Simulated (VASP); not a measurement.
Write the native input for VASP 6.6.1 that does the following.

- Task: relaxation of the atoms
- Functional: PBEsol
- Potentials or basis: VASP PAW PBE potentials, release 64 (Ga_d, F)
- Cutoff: 520 eV
- k mesh: 9 × 9 × 7
- Occupations: gaussian, width 0.05 eV
- Spin: no spin polarisation
- Further INCAR settings: ALGO = Fast; EDIFF = 1e-06; IBRION = 2; EDIFFG = -0.01; NSW = 40

The structure of GaF lies in POSCAR:

```
GaF
1.0
    2.8876551000      0.0000000000      0.0000000000
    0.0000000000      2.8876551000      0.0000000000
    0.0000000000      0.0000000000      3.9161309000
Ga F
1 1
Direct
    0.0000000000      0.0000000000      0.0000000000
    0.5000000000      0.5000000000      0.5000000000
```

The cell was built by a generator and needn't be a form met in nature.

The input as run:

INCAR

```
SYSTEM = GaF
ALGO = Fast ; EDIFF = 1E-6
EDIFFG = -0.01 ; ENCUT = 520
GGA = PS ; IBRION = 2
ISIF = 2 ; ISMEAR = 0
LASPH = .TRUE. ; LCHARG = .FALSE.
LREAL = .FALSE. ; LWAVE = .FALSE.
NELM = 80 ; NSW = 40
PREC = Accurate ; SIGMA = 0.05
```

KPOINTS

```
k-points
0
G
  9 9 7
  0 0 0
```

Potentials or basis: VASP PAW PBE potentials, release 64 (Ga_d, F).

Launch:

```console
$ cat potpaw_PBE.64/Ga_d/POTCAR potpaw_PBE.64/F/POTCAR > POTCAR
$ mpirun -np 1 vasp_std > vasp.out
```

Results of the run:

```
Pressure after relaxing : -7.4 GPa
Band gap on the k mesh  : 0.29 eV, indirect (least direct gap 1.54 eV)
```

Caveat: the relaxation stopped at its first step, so nothing moved; the PAW data sets were made with another functional, which shifts forces and pressure a little; an odd mesh through Γ misses points on the zone boundary, where band edges often lie.

Run time: 16 s on 1 thread of AMD EPYC 9R45 96-Core Processor (Zen 5) (shared host), peak memory 0.13 GiB.
